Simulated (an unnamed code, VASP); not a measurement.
## Cross-check of AlP between VASP and the unnamed code

Wanted: the spread between two codes on one cell, functional and k mesh. The cell is taken from a series of runs on this material, whose earlier steps may have relaxed, scaled, displaced or heated it; both programs get it as it stands.

Calculated with the unnamed code; plane waves, with VASP 6.6.1 beside it; HSE06.

## (1) The structure

It takes space group I-4m2 (No. 119, tetragonal). The conventional cell has a = 3.984 Å, b = 3.984 Å, c = 5.292 Å, α = 90.00°, β = 90.00°, γ = 90.00°. P has 4 Al at 2.39 Å nearest. Nearest to Al lie 4 P at 2.39 Å. Farther neighbours are not listed.

As a file:

```cif
data_structure
_symmetry_space_group_name_H-M 'P 1'
_symmetry_Int_Tables_number 1
_cell_length_a 3.9841
_cell_length_b 3.9841
_cell_length_c 5.2918
_cell_angle_alpha 90.000
_cell_angle_beta 90.000
_cell_angle_gamma 90.000
_cell_volume 84.00
loop_
_atom_site_label
_atom_site_type_symbol
_atom_site_fract_x
_atom_site_fract_y
_atom_site_fract_z
_atom_site_occupancy
P1 P 0.50000 0.00000 0.75000 1
P2 P 0.00000 0.50000 0.25000 1
Al3 Al 0.00000 0.00000 0.00000 1
Al4 Al 0.50000 0.50000 0.50000 1
```

## (2) the unnamed code: single point, HSE06

The unnamed code runs on its PAW soft_1 files.

A single point takes one fixed geometry, so differences don't come from the geometry; what else differs is listed under the comparison.

input.yaml

```yaml
crystal:
  lattice:
    - [3.98405545, 0.0, 0.0]
    - [0.0, 3.98405545, 0.0]
    - [0.0, 0.0, 5.2918038702]
  atoms:
    - { symbol: P, position: [0.5, 0.0, 0.75] }
    - { symbol: P, position: [0.0, 0.5, 0.25] }
    - { symbol: Al, position: [0.0, 0.0, 0.0] }
    - { symbol: Al, position: [0.5, 0.5, 0.5] }
kpoints:
  mp_grid: { grid: [5, 5, 4] }
scf:
  occupations: { method: fermi_dirac, width: 0.02 }
hamiltonian:
  xc: hse06
  pseudopotentials: { kind: paw, paw: { folder: soft_1 } }
basis:
  ecutwfc: 600
output:
  forces: true
  stress: true
```

Command:

```
$ dft run input.yaml --threads 4 --pin off --max-ram 18432MiB --backend cpu --events-out ev --progress --plain --runs-dir out
```

Numbers of over 12 decimals in the logs are rounded to 6 here.

Log:

```text
Warning: output.stress: scf.convergence.dr2_threshold = 1e-7 eV (the SCF's general default) is looser than the 4e-10 eV advised for a printed stress (1e-10 eV for each atom of the cell: 4). What an SCF threshold leaves in a stress goes as its square root, and in the free energy as the threshold itself, and one threshold admits the most on a small cell: [figures from the program's tests cut] Set scf.convergence.dr2_threshold to 4e-10 eV or tighter. The threshold is an SCF's pass mark: one that does not reach it within its budget of iterations ends unconverged, or closes short of it on a stop that the run arms, and scf.convergence.dr2_threshold's page says what that costs each kind of run
Warning: output.stress: scf.exx.energy_threshold = 1e-6 eV is looser than the 4e-8 eV advised for a stress under a hybrid functional (1e-8 eV for each atom of the cell: 4). Every SCF of the exchange loop can meet its threshold on dr2 while the loop round them stops early: no threshold on dr2 bounds what that leaves in the stress. Set scf.exx.energy_threshold to 4e-8 eV or tighter. The threshold is the loop's pass mark: a loop that does not reach it within its budget of cycles ends unconverged, and scf.exx.energy_threshold's page has the law
Engine: dft, aarch64-unknown-linux-gnu
Pseudopotentials: kind: paw
Pseudopotential: P, paw, valence charge 5, recommended cutoff 420 eV (normal), soft_1/P.paw
Pseudopotential: Al, paw, valence charge 3, recommended cutoff 420 eV (normal), soft_1/Al.paw
Functional definition: HSE06
  parameter a = 0.25
  parameter omega = 0.11/bohr
  exchange = pbe_x - a*pbe_x_sr(omega) + a*exact_x_sr(omega)
  correlation = pbe_c
Crystal: 4 atoms, lattice volume = 83.995 Å³
Basis set: ecut = 600 eV, 2813 PW (Γ), exchange–correlation on 64×64×90 points (8 copies of the dense FFT grid, shifted against one another)
Bands: 12, of which v1, the nominal top of the filled ones, is band 8 counted from 1 (7 counted from 0)
Symmetry: 16 space group operations
Space group: I-4m2 (ITA 119), of the structure as read, at distance tolerance 4.4e-5 Å
k-points: 18 of 100 (time reversal used)
Non-local potential: P, projectors of the file, l = 0: 2, l = 1: 2, l = 2: 1
Non-local potential: Al, projectors of the file, l = 0: 2, l = 1: 2, l = 2: 1
PAW form: soft (Blöchl's): semilocal exchange-correlation on the pseudo side does not see the compensation charge
PAW frozen core: P, regenerated for the run's functional, and the local potential with it (the file was generated under x = pbe(κ = 0.804, μ = 0.219515), c = pbe(β = 0.066725))
PAW frozen core: Al, regenerated for the run's functional, and the local potential with it (the file was generated under x = pbe(κ = 0.804, μ = 0.219515), c = pbe(β = 0.066725))
PAW one-centre angular grid: P, 110 points (default); XC on 64 Gauss nodes
PAW one-centre angular grid: Al, 110 points (default); XC on 64 Gauss nodes
Initial density: superposition of atomic densities (chi_scale 0.1, normalization cell, long waves kept (reshape's long-wave potential 0.00 eV rms))
Initial wavefunctions: pseudopotential atomic-orbital guess
Functional: x = pbe(κ = 0.804, μ = 0.219515), c = pbe(β = 0.066725), warm-up for x = pbe(κ = 0.804, μ = 0.219515) + 0.25 (exact − pbe) at short range (hse, ω = 0.207870 Å⁻¹), c = pbe(β = 0.066725); HSE06 as pw.x's `hse` composes it (authors' and Libxc's form: `xc: wpbeh`)
SCF iter   1: F=—  HF=-2589.328958 eV  |F-HF|=—  |Δ(HF+E_count)|=         —  Δρ=4.30e-2  dr2=2.06e0  ethr=1.00e-1  ⟨swp⟩=5.1  Hψ=820  notcnv=0
preconditioner: auto → none  [insulator: Δε(μ)=1.836 eV  Ē_g=8.682 eV  σ=0.020 eV  W_gap=1.00  n_scr=14 (ndim 8)  ℏωp=16.2 eV  f_vac=0.000  D(μ)=0.00/eV (n_scr^D=0)]
iter 2 solved again at ethr=1.22e-3 eV; its pass at ethr=1.29e-2 eV (dr2=1.95e-1 eV) is discarded
SCF iter   2: F=—  HF=-2588.855186 eV  |F-HF|=—  |Δ(HF+E_count)|=   4.74e-1  Δρ=1.84e-2  dr2=2.01e-1  ethr=1.22e-3  ⟨swp⟩=3.7  Hψ=1049  notcnv=0  defer=17
SCF iter   3: F=—  HF=-2588.829093 eV  |F-HF|=—  |Δ(HF+E_count)|=   2.61e-2  Δρ=6.25e-3  dr2=2.42e-2  ethr=1.22e-3  ⟨swp⟩=2.3  Hψ=443  notcnv=0  defer=10
SCF iter   4: F=—  HF=-2588.827931 eV  |F-HF|=—  |Δ(HF+E_count)|=   1.16e-3  Δρ=5.37e-4  dr2=3.57e-4  ethr=1.51e-4  ⟨swp⟩=3.1  Hψ=478  notcnv=0  defer=26
SCF iter   5: F=-2588.828031 eV  HF=-2588.828037 eV  |F-HF|=5.72e-6  |Δ(HF+E_count)|=   1.06e-4  Δρ=1.32e-4  dr2=1.35e-5  ethr=2.23e-6  ⟨swp⟩=4.8  Hψ=745  notcnv=0  defer=13
SCF 1 stopped early in 5 iterations: F = -2588.828031 eV  dr2 = 1.35e-5
  greatest PAW one-centre occupation: 0.772 electrons in one spin orbital (limit 2), on the P atom at site 1 (counted from 0), in its partial waves of l = 0
Initial density: handed on by an earlier stage of this run
Initial wavefunctions: those handed on with the density
Functional: x = pbe(κ = 0.804, μ = 0.219515) + 0.25 (exact − pbe) at short range (hse, ω = 0.207870 Å⁻¹), c = pbe(β = 0.066725); HSE06 as pw.x's `hse` composes it (authors' and Libxc's form: `xc: wpbeh`)
Exchange kernel: α = 0.2500, screened, ω = 0.2079 Å⁻¹, Wigner–Seitz truncation, v(0) = 1045.5414 eV·Å³, q-mesh 5×5×4, nearest image of the exchange supercell L = 19.92 Å, pair-density grid 24×24×30, without the augmentation charges, whose exchange is taken in its separable form by FFT convolution over the k-point mesh (sized by the pseudopotential files, 32×32×45 at the most), smooth part of the exact exchange by density-matrix convolution
Frozen-core exchange: fock
SCF iter   1: F=—  HF=-2590.835403 eV  |F-HF|=—  |Δ(HF+E_count)|=         —  Δρ=2.51e-3  dr2=4.78e-3  ethr=8.46e-7  ⟨swp⟩=9.0  Hψ=1345  notcnv=0
preconditioner: auto → none  [insulator: Δε(μ)=1.899 eV  Ē_g=9.696 eV  σ=0.020 eV  W_gap=1.00  n_scr=14 (ndim 8)  ℏωp=16.2 eV  f_vac=0.000  D(μ)=0.00/eV (n_scr^D=0)]
SCF iter   2: F=—  HF=-2590.833201 eV  |F-HF|=—  |Δ(HF+E_count)|=   2.20e-3  Δρ=9.15e-4  dr2=1.43e-3  ethr=8.46e-7  ⟨swp⟩=4.4  Hψ=789  notcnv=0
SCF iter   3: F=—  HF=-2590.832847 eV  |F-HF|=—  |Δ(HF+E_count)|=   3.53e-4  Δρ=2.25e-4  dr2=5.16e-4  ethr=8.46e-7  ⟨swp⟩=4.0  Hψ=635  notcnv=0
SCF iter   4: F=—  HF=-2590.837975 eV  |F-HF|=—  |Δ(HF+E_count)|=   5.13e-3  Δρ=4.03e-4  dr2=1.40e-4  ethr=1.41e-7  ⟨swp⟩=5.0  Hψ=904  notcnv=0
SCF iter   5: F=—  HF=-2590.837928 eV  |F-HF|=—  |Δ(HF+E_count)|=   4.74e-5  Δρ=6.29e-5  dr2=1.94e-5  ethr=1.41e-7  ⟨swp⟩=3.9  Hψ=531  notcnv=0
SCF iter   6: F=-2590.838041 eV  HF=-2590.838043 eV  |F-HF|=2.34e-6  |Δ(HF+E_count)|=   1.15e-4  Δρ=7.82e-5  dr2=5.09e-6  ethr=3.08e-8  ⟨swp⟩=4.5  Hψ=652  notcnv=0
SCF 2 stopped early in 6 iterations: F = -2590.838041 eV  dr2 = 5.09e-6
  greatest PAW one-centre occupation: 0.766 electrons in one spin orbital (limit 2), on the P atom at site 1 (counted from 0), in its partial waves of l = 0
hybrid outer 1: dexx = +5.901e-3 eV, tail = 1.18e-5 eV
Exchange kernel: α = 0.2500, screened, ω = 0.2079 Å⁻¹, Wigner–Seitz truncation, v(0) = 1045.5414 eV·Å³, q-mesh 5×5×4, nearest image of the exchange supercell L = 19.92 Å, pair-density grid 24×24×30, without the augmentation charges, whose exchange is taken in its separable form by FFT convolution over the k-point mesh (sized by the pseudopotential files, 32×32×45 at the most), smooth part of the exact exchange by density-matrix convolution
Frozen-core exchange: fock
SCF iter   1: F=—  HF=-2590.838007 eV  |F-HF|=—  |Δ(HF+E_count)|=         —  Δρ=1.66e-5  dr2=2.29e-7  ethr=3.68e-7  ⟨swp⟩=5.9  Hψ=609  notcnv=0
preconditioner: auto → none  [insulator: Δε(μ)=1.933 eV  Ē_g=9.707 eV  σ=0.020 eV  W_gap=1.00  n_scr=14 (ndim 8)  ℏωp=16.2 eV  f_vac=0.000  D(μ)=0.00/eV (n_scr^D=0)]
SCF iter   2: F=-2590.838006 eV  HF=-2590.838006 eV  |F-HF|=1.71e-9  |Δ(HF+E_count)|=   6.75e-8  Δρ=2.84e-6  dr2=1.13e-8  ethr=1.39e-9  ⟨swp⟩=3.1  Hψ=465  notcnv=0
SCF 3 converged in 2 iterations: F = -2590.838006 eV  dr2 = 1.13e-8
  Residual-converged pass: ⟨swp⟩=4.1  Hψ=588  notcnv=0  max |occ|·‖R‖ = 2.4e-6 eV (tolerance 2.4e-6 eV)  dr2=1.17e-8  dr2_onsite=7.78e-11  max |Δocc| = 0.0e0
hybrid outer 2: dexx = +5.624e-8 eV, tail = 2.28e-8 eV, Δε = 1.01e-3 eV (about 1.15e-4 eV left of the loop's levels)
hybrid SCF converged: 2 outer / 8 inner (+5 warm-up), last move |dexx| = 5.62e-8 eV, tail = 2.28e-8 eV
Stability not checked: this state was not tested for a lower state beside it, because the functional holds exact exchange (a hybrid, or Hartree-Fock), whose exchange loop this test does not read (fock_operator; see scf.lower_state_search)
Free energy (F): -2590.838006 eV
Frozen-core exchange: fock
Harris-Foulkes:  -2590.838006 eV  (|F-HF|=1.71e-9)
Internal energy: -2590.838006 eV  (E = F + TS)
E sigma→0 (E₀):  -2590.838006 eV
Fermi energy:    5.428623 eV
--- Per-component energies (eV) ---
  E_band       = -8.564369
  E_kinetic    = 182.977847
  E_local      = -159.947797  (includes V_loc(G=0)·N_el)
  E_nonlocal   = 82.737673
  E_hartree    = 51.351564
  E_xc         = -180.051387
  E_vxc        = -147.293459  (∫ρ·V_xc dr)
  E_exx        = -23.541239  (= α·E_x^exact, valence–valence)
  E_paw        = -2074.274604  (= ΣΔE_a)
  E_vpaw       = -22.658977  (= ΣTr[D̂ρ^β])
  E_aug_tail   = 0.000002  (compensation charges beyond the density's cutoff)
  E_ewald      = -469.849061
  E_core_change = -0.241000  (= ΣΔE_core)
  E_smearing   = -0.000000  (= −TS)
  E_closure    = -0.000004  (closes the sum)
  Σ components = -2590.838006   (vs F -2590.838006, Δ=0.00e0)
--- Forces (eV/Å), atoms counted from 1 ---
  atom   1  P      0.00000000    -0.00000000    -0.00000000
  atom   2  P      0.00000000    -0.00000000    -0.00000000
  atom   3  Al    -0.00000000     0.00000000     0.00000000
  atom   4  Al    -0.00000000     0.00000000     0.00000000
  max |Σ_I F_I| component: 1.11e-16 eV/Å
--- Stress (GPa, compression-positive) ---
       -3.401595       0.000000       0.000000
        0.000000      -3.401595       0.000000
        0.000000       0.000000       0.342639
  P = ⅓ Tr σ = -2.1535 GPa (-21.535 kbar)
--- Band table (eV; the first three rows and the last of 18) ---
  k-point 0: bands = ["-8.2858", "-5.6514", "-1.1478", "1.7337", "1.7337", "4.1795", "4.1795", "4.4623", "6.3950", "7.1240"]
  k-point 1: bands = ["-8.0216", "-6.2548", "-0.3300", "1.9873", "1.9873", "3.2564", "3.6471", "3.6471", "6.7772", "7.6892"]
  k-point 2: bands = ["-7.2753", "-7.2753", "1.3588", "1.3588", "2.6987", "2.6987", "2.6987", "2.6987", "7.7150", "7.7150"]
  k-point 17: bands = ["-5.9806", "-5.9806", "-1.0411", "-1.0411", "0.7061", "0.7061", "2.1021", "2.1021", "9.4622", "9.4622"]
  guard bands above this table: 2 of the run's 12 bands. The solve was not asked for them (output.publish_guard_bands: true or output.eigenvalues: true publishes all)
```

Together with a second run for the bands (not shown), it took 8.5 min on 4 threads of Arm Neoverse V1, shared host.

In the SCF lines HF is the Harris–Foulkes energy and dr2 the Hartree energy of the density residual, in eV; the loop may stop once dr2 is under the threshold and the program's other checks hold. Hψ counts applications of the Hamiltonian.

The run ends at a pressure of -2.15 GPa.

(Continued in part 2 of 2.)

[Lines on the potential files, build, host, timing and source positions are cut from VASP's logs without a mark.]

[Logs are printed without paths, hosts, clocks, repeated set-up lines and the standing remarks that a program may print on its own settings, such as how far it seeks lower states.]

[Hosts, paths, dates, database ids (printed as entryN), source tags and the programs' standing remarks are cut or masked in the printed files.]

[VASP runs that did not converge can be left out without a line of their own.]
